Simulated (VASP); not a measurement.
OSZICAR of a VASP run on Ga35InN36:

OSZICAR:
```
       N       E                     dE             d eps       ncg     rms          rms(c)
DAV:   1     0.199461112691E+04    0.19946E+04   -0.12967E+05   368   0.123E+03
DAV:   2    -0.269746274912E+03   -0.22644E+04   -0.21585E+04   452   0.290E+02
DAV:   3    -0.497956148710E+03   -0.22821E+03   -0.22475E+03   432   0.978E+01
DAV:   4    -0.504789429028E+03   -0.68333E+01   -0.67862E+01   464   0.175E+01
DAV:   5    -0.504996576186E+03   -0.20715E+00   -0.20691E+00   464   0.275E+00    0.540E+01
RMM:   6    -0.432387595960E+03    0.72609E+02   -0.30630E+02   360   0.296E+01    0.227E+01
RMM:   7    -0.435794082642E+03   -0.34065E+01   -0.63656E+01   360   0.139E+01    0.125E+01
RMM:   8    -0.434911408261E+03    0.88267E+00   -0.43482E+00   360   0.443E+00    0.321E+00
RMM:   9    -0.434968408196E+03   -0.57000E-01   -0.88372E-01   370   0.184E+00    0.127E+00
RMM:  10    -0.434967475925E+03    0.93227E-03   -0.35784E-01   398   0.901E-01    0.807E-01
RMM:  11    -0.434977266038E+03   -0.97901E-02   -0.68322E-02   390   0.430E-01    0.423E-01
RMM:  12    -0.434977960257E+03   -0.69422E-03   -0.14889E-02   360   0.263E-01    0.102E-01
RMM:  13    -0.434977992179E+03   -0.31922E-04   -0.25338E-03   396   0.102E-01    0.524E-02
RMM:  14    -0.434978011921E+03   -0.19742E-04   -0.65998E-04   385   0.477E-02    0.192E-02
RMM:  15    -0.434978030182E+03   -0.18261E-04   -0.99590E-05   347   0.179E-02    0.103E-02
RMM:  16    -0.434978030578E+03   -0.39637E-06   -0.23948E-05   236   0.914E-03
   1 F= -.43497803E+03 E0= -.43494171E+03  d E =-.434978E+03
       N       E                     dE             d eps       ncg     rms          rms(c)
DAV:   1    -0.434487443150E+03    0.49059E+00   -0.71349E+02   376   0.642E+01    0.131E+01
RMM:   2    -0.436233806406E+03   -0.17464E+01   -0.21512E+01   360   0.100E+01    0.333E+00
RMM:   3    -0.436317027117E+03   -0.83221E-01   -0.27227E+00   371   0.362E+00    0.346E+00
RMM:   4    -0.436254599871E+03    0.62427E-01   -0.52949E-01   360   0.159E+00    0.183E+00
RMM:   5    -0.436254445251E+03    0.15462E-03   -0.14902E-01   377   0.802E-01    0.717E-01
RMM:   6    -0.436255944967E+03   -0.14997E-02   -0.37925E-02   394   0.385E-01    0.265E-01
RMM:   7    -0.436256040414E+03   -0.95446E-04   -0.85581E-03   390   0.183E-01    0.126E-01
RMM:   8    -0.436255950183E+03    0.90231E-04   -0.19373E-03   368   0.930E-02    0.534E-02
RMM:   9    -0.436255959193E+03   -0.90094E-05   -0.63845E-04   398   0.461E-02    0.193E-02
RMM:  10    -0.436255966713E+03   -0.75202E-05   -0.13392E-04   358   0.210E-02    0.112E-02
RMM:  11    -0.436255968069E+03   -0.13558E-05   -0.18038E-05   227   0.878E-03
   2 F= -.43625597E+03 E0= -.43622139E+03  d E =-.127794E+01
       N       E                     dE             d eps       ncg     rms          rms(c)
DAV:   1    -0.436350000654E+03   -0.94034E-01   -0.67437E+01   368   0.193E+01    0.222E+00
RMM:   2    -0.436435013524E+03   -0.85013E-01   -0.11063E+00   360   0.204E+00    0.703E-01
RMM:   3    -0.436436491133E+03   -0.14776E-02   -0.14222E-01   366   0.759E-01    0.484E-01
RMM:   4    -0.436434097058E+03    0.23941E-02   -0.30398E-02   363   0.355E-01    0.198E-01
RMM:   5    -0.436434646494E+03   -0.54944E-03   -0.81976E-03   403   0.169E-01    0.105E-01
RMM:   6    -0.436434708741E+03   -0.62248E-04   -0.11239E-03   385   0.690E-02    0.548E-02
RMM:   7    -0.436434728959E+03   -0.20217E-04   -0.26679E-04   389   0.328E-02    0.190E-02
RMM:   8    -0.436434732480E+03   -0.35211E-05   -0.55515E-05   282   0.152E-02
   3 F= -.43643473E+03 E0= -.43639921E+03  d E =-.145670E+01
       N       E                     dE             d eps       ncg     rms          rms(c)
DAV:   1    -0.436560369059E+03   -0.12564E+00   -0.20643E+01   368   0.110E+01    0.140E+00
RMM:   2    -0.436594901614E+03   -0.34533E-01   -0.47701E-01   361   0.149E+00    0.634E-01
RMM:   3    -0.436594342703E+03    0.55891E-03   -0.71603E-02   386   0.530E-01    0.313E-01
RMM:   4    -0.436592808993E+03    0.15337E-02   -0.13544E-02   364   0.243E-01    0.111E-01
RMM:   5    -0.436592997317E+03   -0.18832E-03   -0.34274E-03   416   0.109E-01    0.702E-02
RMM:   6    -0.436593044047E+03   -0.46730E-04   -0.52647E-04   378   0.481E-02    0.357E-02
RMM:   7    -0.436593049545E+03   -0.54983E-05   -0.11925E-04   362   0.235E-02    0.179E-02
RMM:   8    -0.436593052737E+03   -0.31916E-05   -0.38601E-05   258   0.126E-02
   4 F= -.43659305E+03 E0= -.43655759E+03  d E =-.158320E+00
       N       E                     dE             d eps       ncg     rms          rms(c)
DAV:   1    -0.436594015735E+03   -0.96619E-03   -0.13156E-01   432   0.868E-01    0.109E-01
RMM:   2    -0.436594224451E+03   -0.20872E-03   -0.28552E-03   360   0.116E-01    0.491E-02
RMM:   3    -0.436594224796E+03   -0.34454E-06   -0.44678E-04   388   0.411E-02    0.242E-02
RMM:   4    -0.436594215814E+03    0.89825E-05   -0.84861E-05   342   0.193E-02
   5 F= -.43659422E+03 E0= -.43655876E+03  d E =-.159483E+00
       N       E                     dE             d eps       ncg     rms          rms(c)
DAV:   1    -0.436610634057E+03   -0.16409E-01   -0.53661E+00   368   0.591E+00    0.436E-01
RMM:   2    -0.436617665231E+03   -0.70312E-02   -0.90266E-02   360   0.640E-01    0.174E-01
RMM:   3    -0.436618081025E+03   -0.41579E-03   -0.12675E-02   375   0.238E-01    0.129E-01
RMM:   4    -0.436617750072E+03    0.33095E-03   -0.26682E-03   361   0.112E-01    0.432E-02
RMM:   5    -0.436617794234E+03   -0.44161E-04   -0.65869E-04   407   0.517E-02    0.237E-02
RMM:   6    -0.436617798422E+03   -0.41883E-05   -0.94023E-05   361   0.213E-02
   6 F= -.43661780E+03 E0= -.43658249E+03  d E =-.235826E-01
       N       E                     dE             d eps       ncg     rms          rms(c)
DAV:   1    -0.436618600548E+03   -0.80631E-03   -0.67776E-01   408   0.210E+00    0.157E-01
RMM:   2    -0.436619505079E+03   -0.90453E-03   -0.11516E-02   360   0.229E-01    0.631E-02
RMM:   3    -0.436619566308E+03   -0.61230E-04   -0.16850E-03   380   0.858E-02    0.466E-02
RMM:   4    -0.436619525095E+03    0.41213E-04   -0.33603E-04   361   0.400E-02    0.155E-02
RMM:   5    -0.436619529833E+03   -0.47371E-05   -0.75668E-05   341   0.183E-02
   7 F= -.43661953E+03 E0= -.43658428E+03  d E =-.253140E-01
       N       E                     dE             d eps       ncg     rms          rms(c)
DAV:   1    -0.436624635515E+03   -0.51104E-02   -0.89194E-01   368   0.242E+00    0.195E-01
RMM:   2    -0.436625854066E+03   -0.12186E-02   -0.16449E-02   360   0.292E-01    0.926E-02
RMM:   3    -0.436625957020E+03   -0.10295E-03   -0.27416E-03   399   0.108E-01    0.626E-02
RMM:   4    -0.436625885812E+03    0.71208E-04   -0.48671E-04   363   0.492E-02    0.216E-02
RMM:   5    -0.436625886244E+03   -0.43181E-06   -0.11133E-04   376   0.225E-02    0.123E-02
RMM:   6    -0.436625885569E+03    0.67516E-06   -0.27003E-05   235   0.105E-02
   8 F= -.43662589E+03 E0= -.43659079E+03  d E =-.635574E-02
       N       E                     dE             d eps       ncg     rms          rms(c)
DAV:   1    -0.436626175389E+03   -0.28915E-03   -0.80088E-02   424   0.726E-01    0.592E-02
RMM:   2    -0.436626290419E+03   -0.11503E-03   -0.14972E-03   360   0.882E-02    0.284E-02
RMM:   3    -0.436626301023E+03   -0.10605E-04   -0.25462E-04   402   0.328E-02    0.190E-02
RMM:   4    -0.436626295015E+03    0.60081E-05   -0.44412E-05   298   0.149E-02
   9 F= -.43662630E+03 E0= -.43659125E+03  d E =-.676518E-02
       N       E                     dE             d eps       ncg     rms          rms(c)
DAV:   1    -0.436628471795E+03   -0.21708E-02   -0.44809E-01   368   0.172E+00    0.117E-01
RMM:   2    -0.436629000848E+03   -0.52905E-03   -0.70260E-03   360   0.189E-01    0.536E-02
RMM:   3    -0.436629064574E+03   -0.63726E-04   -0.12075E-03   393   0.726E-02    0.381E-02
RMM:   4    -0.436629039961E+03    0.24613E-04   -0.19405E-04   363   0.314E-02    0.124E-02
RMM:   5    -0.436629042423E+03   -0.24619E-05   -0.47379E-05   268   0.149E-02
  10 F= -.43662904E+03 E0= -.43659409E+03  d E =-.274741E-02
       N       E                     dE             d eps       ncg     rms          rms(c)
DAV:   1    -0.436629316307E+03   -0.27635E-03   -0.13659E-01   384   0.950E-01    0.654E-02
RMM:   2    -0.436629485296E+03   -0.16899E-03   -0.21956E-03   360   0.106E-01    0.302E-02
RMM:   3    -0.436629507305E+03   -0.22009E-04   -0.38683E-04   397   0.408E-02    0.217E-02
RMM:   4    -0.436629499864E+03    0.74409E-05   -0.60598E-05   338   0.176E-02
  11 F= -.43662950E+03 E0= -.43659460E+03  d E =-.320485E-02
       N       E                     dE             d eps       ncg     rms          rms(c)
DAV:   1    -0.436630305829E+03   -0.79852E-03   -0.47380E-01   368   0.177E+00    0.114E-01
RMM:   2    -0.436630928905E+03   -0.62308E-03   -0.76583E-03   360   0.192E-01    0.491E-02
RMM:   3    -0.436631014790E+03   -0.85884E-04   -0.13670E-03   402   0.742E-02    0.378E-02
RMM:   4    -0.436630983705E+03    0.31084E-04   -0.18385E-04   365   0.312E-02    0.114E-02
RMM:   5    -0.436630985359E+03   -0.16536E-05   -0.44944E-05   274   0.150E-02
  12 F= -.43663099E+03 E0= -.43659600E+03  d E =-.148550E-02
```

**Question.** Which electronic solver shows in the log?

**Answer.** It is blocked Davidson (ALGO = Normal, or the opening steps of other solvers) and then RMM-DIIS (ALGO = Fast or VeryFast). The INCAR had ALGO = Fast.

**Question.** Can the final energy be trusted as converged?

**Answer.** Self-consistency was reached. It stopped with EDIFF = 1E-5, NELM = 100, NSW = 60 and EDIFFG = -0.03 after 12 ionic steps (PBE GGA, plane waves, VASP's PBE PAW potentials (set 64)).  The cell is charged, with a uniform compensating background. The supercell is sampled at Γ alone, which is coarse: total energies, pressure and levels can be off, energies of defects by several tenths of an eV.

The cell is a supercell with a defect, built from GaN (wurtzite): In_Ga, charge +2. In has as many valence electrons as the Ga it replaces, so the two removed electrons leave holes at the top of the valence band, spread over three partly filled levels. The energy is that of a cell with band holes, not of a true +2 state of the defect. The run is not spin-polarised, so no state with unpaired spins was tried.
